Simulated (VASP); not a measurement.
A convergence study with VASP on ZrN (rock salt): a few settings are varied, all else stays as given below, so the limit is that of these other settings. The cell's lengths are 1 % over those of the tabulated start and one atom is moved, so it is off equilibrium.

```xyz
2
Lattice="0.0000 2.3129 2.3129 2.3129 0.0000 2.3129 2.3129 2.3129 0.0000" Properties=species:S:1:pos:R:3 pbc="T T T"
Zr     0.0000     0.0000     0.0000
N      2.3735     2.3129     2.3129
```

All values below come from PBEsol GGA, VASP's PBE PAW potentials (set 64) (plane waves; VASP). The last row used: 700 eV cut-off, 11×11×11 Γ-centred mesh, first-order Methfessel-Paxton smearing of 0.10 eV, potentials Zr_sv N.

| setting | E (eV/atom) | pressure (GPa) | electronic steps |
|---|---|---|---|
| ALGO = Normal, EDIFF = 1E-2 | -10.7474 | -12.11 | 9 |
| ALGO = Normal, EDIFF = 1E-3 | -10.7471 | -11.82 | 10 |
| ALGO = Normal, EDIFF = 1E-4 | -10.7471 | -10.96 | 11 |
| ALGO = Normal, EDIFF = 1E-5 | -10.7471 | -10.96 | 12 |
| ALGO = Normal, EDIFF = 1E-6 | -10.7471 | -10.98 | 13 |
| ALGO = Normal, EDIFF = 1E-8 | -10.7471 | -10.99 | 16 |
| ALGO = Normal, EDIFF = 1E-9 | -10.7471 | -10.99 | 16 |
| ALGO = Fast, EDIFF = 1E-2 | -10.7461 | -12.75 | 10 |
| ALGO = Fast, EDIFF = 1E-3 | -10.7470 | -11.55 | 12 |
| ALGO = Fast, EDIFF = 1E-4 | -10.7471 | -11.27 | 15 |
| ALGO = Fast, EDIFF = 1E-5 | -10.7471 | -11.07 | 17 |
| ALGO = Fast, EDIFF = 1E-6 | -10.7471 | -10.99 | 20 |
| ALGO = Fast, EDIFF = 1E-7 | -10.7471 | -10.99 | 24 |
| ALGO = Fast, EDIFF = 1E-8 | -10.7471 | -10.99 | 27 |
| ALGO = All, EDIFF = 1E-2 | -10.7456 | -9.71 | 12 |
| ALGO = All, EDIFF = 1E-3 | -10.7469 | -11.55 | 14 |
| ALGO = All, EDIFF = 1E-4 | -10.7471 | -11.07 | 17 |
| ALGO = All, EDIFF = 1E-5 | -10.7471 | -11.02 | 20 |
| ALGO = All, EDIFF = 1E-6 | -10.7471 | -11.00 | 23 |
| ALGO = All, EDIFF = 1E-7 | -10.7471 | -10.99 | 30 |
| ALGO = All, EDIFF = 1E-8 | -10.7471 | -10.99 | 37 |
| ALGO = All, EDIFF = 1E-9 | -10.7471 | -10.99 | 44 |

Left out are rungs that failed or repeat a setting and relaxations that didn't move; long series are thinned to 24 rows.

The compound is ZrN in the rock salt structure. The cell was not relaxed at this level, it is distorted from the ideal structure. The electron count is odd and the run is not spin-polarised, which forces a metal.
